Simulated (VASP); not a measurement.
YN (rock salt), at 1.04 of the tabulated volume:

```yaml
crystal:
  lattice:
    - [0.00000, 2.47211, 2.47211]
    - [2.47211, 0.00000, 2.47211]
    - [2.47211, 2.47211, 0.00000]
  atoms:
    - { symbol: Y, position: [0.00000, 0.00000, 0.00000] }
    - { symbol: N, position: [0.50000, 0.50000, 0.50000] }
```

The lowest empty band near X, direction across the valley's axis, from PBE with spin-orbit coupling in VASP (PAW); its two spin partners are averaged. The gap over the points computed is 0.23 eV, and the next band on that side lies 6.39 eV away at the edge.

Run with 520 eV cut-off, 10×10×10 Γ-centred mesh, Gaussian smearing of 0.050 eV, potentials Y_sv N.

```tsv
distance from the edge in k (1/Å)	distance in energy (meV)
0.012	4.6
0.018	10.3
0.025	19.7
0.035	37.9
0.050	74.3
0.070	136.6
```

Q: Fit E(1 + αE) = ħ²k²/2m* (ħ²/2m0 = 3.810 eV Å²) and predict the row at 0.095 1/Å.

A: Least squares on the energies gives the electron mass m* = 0.118 m0 and α = 1.15 per eV, and so 230.2 meV. The run gave 230.8 meV, +0.6 meV from the fit.

Left out are points under 3 meV from the edge, since the levels carry 0.1 meV, and points farther than half the way to the next band.

The compound is YN in the rock salt structure. The cell was not relaxed at this level.
